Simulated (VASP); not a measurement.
Level of theory: LDA (Ceperley-Alder, Perdew-Zunger), VASP's LDA PAW potentials (set 64) (plane waves; VASP).

VASP ran on this input.

### INCAR
```
SYSTEM = KBr
PREC = Accurate
ENCUT = 500
EDIFF = 1E-6
NELM = 100
ALGO = Normal
LREAL = .FALSE.
LASPH = .TRUE.
ISMEAR = 0
SIGMA = 0.05
LMAXMIX = 4
LWAVE = .FALSE.
LCHARG = .FALSE.
IBRION = 2
ISIF = 3
NSW = 40
EDIFFG = -0.02
PSTRESS = 200
```

KPOINTS:
```
Automatic mesh
0
Gamma
8 8 8
0 0 0
```

**POSCAR**
```
KBr
1.0
  0.0000000000   2.9271462986   2.9271462986
  2.9271462986   0.0000000000   2.9271462986
  2.9271462986   2.9271462986   0.0000000000
K Br
1 1
direct
  0.0000000000   0.0000000000   0.0000000000
  0.5000000000   0.5000000000   0.5000000000
```

POTCAR, in this order: K_sv Br (LDA.64 set). Program: vasp_std.

Energy and stress use the plane-wave basis of the starting cell.

Task: What does the run give for the energy per atom (σ→0), volume per atom, band gap (on the k-mesh)?

Result: 
The energy per atom (σ→0) comes out as -286.9 kJ/mol of atoms, the band gap (on the k-mesh) is 4.34 eV and the volume per atom comes out as 22.17 Å^3/atom.

### OSZICAR
```
...
       N       E                     dE             d eps       ncg     rms          rms(c)
DAV:   1    -0.594731363810E+01    0.13096E-01   -0.13364E-02   868   0.134E+00    0.135E-01
DAV:   2    -0.594690091050E+01    0.41273E-03   -0.10298E-03   836   0.342E-01    0.734E-02
DAV:   3    -0.594678142819E+01    0.11948E-03   -0.43149E-04  1204   0.199E-01    0.572E-02
DAV:   4    -0.594678584886E+01   -0.44207E-05   -0.12481E-05   960   0.373E-02    0.207E-02
DAV:   5    -0.594678652684E+01   -0.67797E-06   -0.10674E-05  1136   0.199E-02    0.348E-03
DAV:   6    -0.594678658515E+01   -0.58318E-07   -0.10034E-07   464   0.282E-03
   4 F= -.41269560E+00 E0= -.41269560E+00  d E =-.199284E+00
```

The compound is KBr in the rock salt structure. This run relaxes it under an external pressure of 20 GPa, where real KBr has the CsCl structure instead, so the rock salt cell is a hypothetical one here. F and E0 in the last line of OSZICAR include the pressure-volume term; the energy per atom given above doesn't. Symmetry was kept, so distortions that lower it aren't found.
